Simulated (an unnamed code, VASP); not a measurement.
## Si7C: VASP beside the unnamed code

One calculation is typed for both programs; each brings its own data sets. How far apart do they land? The cell is generated by rule, not measured, and may not be a known phase. The cell is taken from a series of runs on this material, whose earlier steps may have relaxed, scaled, displaced or heated it; both programs get it as it stands.

Method: plane waves, with VASP 6.6.1 beside it; LDA, in the unnamed code.

The structure was built from a prototype and need not be the compound's stable phase.

**1. Starting point**

The structure is cubic, space group P-43m (No. 215). The conventional cell has a = 5.128 Å, b = 5.128 Å, c = 5.128 Å, α = 90.00°, β = 90.00°, γ = 90.00°. Nearest to C lie 4 Si at 1.99 Å. Nearest to Si lie 4 Si at 2.31 Å. Si has 1 C at 1.99 Å and 3 Si at 2.31 Å nearest. Farther neighbours are not listed.

**2. The unnamed code: zone-centre phonons, LDA**

The unnamed code runs on its PAW soft_1 files.

Second derivatives magnify differences that forces hide, and they need a tight electronic threshold.

Input file input.yaml:

```yaml
crystal:
  lattice:
    - [5.1278877848, 0.0, 0.0]
    - [0.0, 5.1278877848, 0.0]
    - [0.0, 0.0, 5.1278877848]
  atoms:
    - { symbol: C, position: [0.0, 0.0, 0.0] }
    - { symbol: Si, position: [0.5, 0.5, 0.0] }
    - { symbol: Si, position: [0.5, 0.0, 0.5] }
    - { symbol: Si, position: [0.0, 0.5, 0.5] }
    - { symbol: Si, position: [0.2237393023, 0.2237393023, 0.2237393023] }
    - { symbol: Si, position: [0.7762606977, 0.7762606977, 0.2237393023] }
    - { symbol: Si, position: [0.7762606977, 0.2237393023, 0.7762606977] }
    - { symbol: Si, position: [0.2237393023, 0.7762606977, 0.7762606977] }
kpoints:
  mp_grid: { grid: [6, 6, 6] }
hamiltonian:
  xc: lda
  pseudopotentials: { kind: paw, paw: { folder: soft_1 }, xc_functional: pbe }
scf:
  occupations: { method: gaussian, width: 0.02 }
output:
  eigenvalues: true
phonons:
  method: dfpt
```

The run is started by

```sh
$ dft run input.yaml --threads 4 --pin off --max-ram 16384MiB --backend cpu --events-out ev --progress --plain --runs-dir out
```

Numbers of over 12 decimals in the logs are rounded to 6 here.

The log of the run:

```text
Engine: dft, aarch64-unknown-linux-gnu
Pseudopotentials: kind: paw
Pseudopotential: C, paw, valence charge 4, recommended cutoff 420 eV (normal), soft_1/C.paw
Pseudopotential: Si, paw, valence charge 4, recommended cutoff 420 eV (normal), soft_1/Si.paw
Functional definition: SPW92
  exchange = slater_x
  correlation = pw_c
Crystal: 8 atoms, lattice volume = 134.839 Å³
Basis set: ecut = 420 eV, 2601 PW (Γ), exchange–correlation on 72×72×72 points (8 copies of the dense FFT grid, shifted against one another)
Bands: 24, of which v1, the nominal top of the filled ones, is band 16 counted from 1 (15 counted from 0)
Symmetry: 24 space group operations
k-points: 112 of 216 (irreducible under 1 space group operation, time reversal used)
Non-local potential: C, projectors of the file, l = 0: 2, l = 1: 2, l = 2: 1
Non-local potential: Si, projectors of the file, l = 0: 2, l = 1: 2, l = 2: 1
PAW form: soft (Blöchl's): semilocal exchange-correlation on the pseudo side does not see the compensation charge
PAW frozen core: C, regenerated for the run's functional, and the local potential with it (the file was generated under x = pbe(κ = 0.804, μ = 0.219515), c = pbe(β = 0.066725))
PAW frozen core: Si, regenerated for the run's functional, and the local potential with it (the file was generated under x = pbe(κ = 0.804, μ = 0.219515), c = pbe(β = 0.066725))
PAW one-centre angular grid: C, 110 points (default); XC on 64 Gauss nodes
PAW one-centre angular grid: Si, 110 points (default); XC on 64 Gauss nodes
Initial density: superposition of atomic densities (chi_scale 0.1, normalization cell, long waves kept (reshape's long-wave potential 0.08 eV rms))
Initial wavefunctions: pseudopotential atomic-orbital guess
Functional: x = slater, c = lda
SCF iter   1: F=—  HF=-4503.880123 eV  |F-HF|=—  |Δ(HF+E_count)|=         —  Δρ=5.85e-2  dr2=5.07e0  ethr=3.10e-3  ⟨swp⟩=7.7  Hψ=16886  notcnv=0
preconditioner: auto → Resta (q_TF=auto, 2.147 Å⁻¹)  ε∞=5.3  [insulator: Δε(μ)=0.406 eV  Ē_g=8.699 eV  σ=0.020 eV  W_gap=0.67  n_scr=26 (ndim 8)  ℏωp=18.1 eV  f_vac=0.000  D(μ)=0.82/eV (n_scr^D=0)  ε∞_Penn≈5.3]
SCF iter   2: F=—  HF=-4502.636279 eV  |F-HF|=—  |Δ(HF+E_count)|=    1.24e0  Δρ=3.04e-2  dr2=1.37e0  ethr=3.10e-3  ⟨swp⟩=2.7  Hψ=6208  notcnv=0  defer=306
SCF iter   3: F=—  HF=-4502.225410 eV  |F-HF|=—  |Δ(HF+E_count)|=   4.11e-1  Δρ=9.47e-3  dr2=1.76e-1  ethr=3.10e-3  ⟨swp⟩=3.3  Hψ=4735  notcnv=0  defer=306
SCF iter   4: F=—  HF=-4502.185177 eV  |F-HF|=—  |Δ(HF+E_count)|=   4.02e-2  Δρ=1.88e-3  dr2=4.48e-3  ethr=5.51e-4  ⟨swp⟩=3.1  Hψ=6338  notcnv=0  defer=288
SCF iter   5: F=—  HF=-4502.185730 eV  |F-HF|=—  |Δ(HF+E_count)|=   5.53e-4  Δρ=4.05e-4  dr2=2.49e-4  ethr=1.40e-5  ⟨swp⟩=1.9  Hψ=3009  notcnv=0  defer=288
SCF iter   6: F=—  HF=-4502.185807 eV  |F-HF|=—  |Δ(HF+E_count)|=   7.67e-5  Δρ=6.45e-5  dr2=4.44e-6  ethr=7.77e-7  ⟨swp⟩=2.2  Hψ=4214  notcnv=0  defer=288
SCF iter   7: F=—  HF=-4502.185808 eV  |F-HF|=—  |Δ(HF+E_count)|=   1.57e-6  Δρ=6.51e-6  dr2=1.45e-7  ethr=1.39e-8  ⟨swp⟩=2.6  Hψ=4266  notcnv=0  defer=288
SCF iter   8: F=—  HF=-4502.185814 eV  |F-HF|=—  |Δ(HF+E_count)|=   5.54e-6  Δρ=1.73e-6  dr2=5.46e-9  ethr=4.52e-10  ⟨swp⟩=2.6  Hψ=3932  notcnv=0  defer=288
SCF iter   9: F=—  HF=-4502.185814 eV  |F-HF|=—  |Δ(HF+E_count)|=   1.30e-9  Δρ=3.72e-7  dr2=2.17e-10  ethr=1.71e-11  ⟨swp⟩=2.3  Hψ=4127  notcnv=0  defer=288
SCF iter  10: F=-4502.185814 eV  HF=-4502.185814 eV  |F-HF|=1.82e-12  |Δ(HF+E_count)|=  1.36e-11  Δρ=2.95e-8  dr2=1.83e-12  ethr=1.00e-12  ⟨swp⟩=13.3  Hψ=17932  notcnv=0
SCF 1 converged in 10 iterations: F = -4502.185814 eV  dr2 = 1.83e-12
  greatest PAW one-centre occupation: 0.632 electrons in one spin orbital (limit 2), on the Si atom at site 3 (counted from 0), in its partial waves of l = 0
DFPT response loops at Γ: preconditioner auto → Kerker (q_TF=auto, 2.147 Å⁻¹) (partly filled bands, converged f_vac=0.000); β = 1.00, the filter's whole step (`scf.mixing.beta` (0.50) is not read by the response loops under this deck's `scf.mixing.preconditioner`; to damp them name `kerker` or `kerker_dos`, under which they read `scf.mixing.beta`, and type it under 1.00, their step now; both keys bind the ground state too); Broyden in place of MSR1
SCF converged after 10 iterations
Free energy (F): -4502.185814 eV
Harris-Foulkes:  -4502.185814 eV  (|F-HF|=1.82e-12)
Internal energy: -4502.185671 eV  (E = F + TS)
E sigma→0 (E₀):  -4502.185742 eV
Entropy (-TS):   -0.000143 eV (-0.018 meV/atom)
Fermi energy:    7.418346 eV
--- Per-component energies (eV) ---
  E_band       = 52.357125
  E_kinetic    = 376.427112
  E_local      = -274.144597  (includes V_loc(G=0)·N_el)
  E_nonlocal   = 191.669117
  E_hartree    = 89.183521
  E_xc         = -441.019148
  E_vxc        = -397.092122  (∫ρ·V_xc dr)
  E_paw        = -3487.479026  (= ΣΔE_a)
  E_vpaw       = -22.869695  (= ΣTr[D̂ρ^β])
  E_aug_tail   = 0.000262  (compensation charges beyond the density's cutoff)
  E_ewald      = -957.476060
  E_core_change = 0.653148  (= ΣΔE_core)
  E_smearing   = -0.000143  (= −TS)
  E_closure    = 0.000000  (closes the sum)
  Σ components = -4502.185814   (vs F -4502.185814, Δ=0.00e0)
--- Band table (eV; the first three rows and the last of 112) ---
  k-point 0: bands = [... 12 lower, 4.3452, 7.3190, 7.4244, 7.4244, 7.4244, 7.5028, 7.5028, 7.9904, ... 4 higher]
  k-point 1: bands = [... 12 lower, 4.2854, 6.6908, 6.9829, 6.9829, 7.5048, 7.9163, 8.3191, 8.4031, ... 4 higher]
  k-point 2: bands = [... 12 lower, 4.4041, 5.3957, 6.2721, 6.2721, 7.7710, 8.5688, 9.3379, 9.6792, ... 4 higher]
  k-point 111: bands = [... 12 lower, 6.3237, 6.3237, 6.9524, 6.9524, 7.0043, 9.7719, 9.7719, 9.7719, ... 4 higher]
--- Phonons (Γ-DFPT): 4 representative perturbations + reference, on 112 of 216 k-points (Σ response iterations 12) ---
  k mesh reduced under 1 symmetry operation, with k and −k counted as one. Each operation leaves every solved perturbation unchanged. A smaller set is not used because it would not reduce the number of displacements times k-points to solve
  ASR residual: 2.080e-5 → 0.000e0 eV/Å²; symmetrization residual: 1.293e-6 eV/Å²
  ASR residual per site (eV/Å²): 2.08e-5 7.84e-6 7.84e-6 7.84e-6 9.70e-7 9.70e-7 9.70e-7 9.70e-7
  Γ frequencies (cm⁻¹): 0.00 0.00 0.00 148.58 148.58 148.58 153.60 153.60 153.60 433.50 440.13 440.13 444.53 444.53 444.53 470.87 470.87 470.87 485.69 485.69 485.69 577.61 577.61 577.61
  non-analytic LO–TO correction: not included (Born effective charges unavailable; polar crystals: no LO–TO splitting at Γ)
```

It took 43 s on 4 threads of Arm Neoverse V1, shared host; peak memory 1.3 GiB.

The column dr2 measures how far the density is from self-consistency, as an energy; F and HF (Harris–Foulkes) agree once it is small.

(Continued in part 2 of 3.)

[Lines on the potential files, build, host, timing and source positions are cut from VASP's logs without a mark.]

[Logs are printed without paths, hosts, clocks, repeated set-up lines and the standing remarks that a program may print on its own settings, such as how far it seeks lower states.]

[Hosts, paths, dates, database ids (printed as entryN), source tags and the programs' standing remarks are cut or masked in the printed files.]

[VASP runs that did not converge can be left out without a line of their own.]
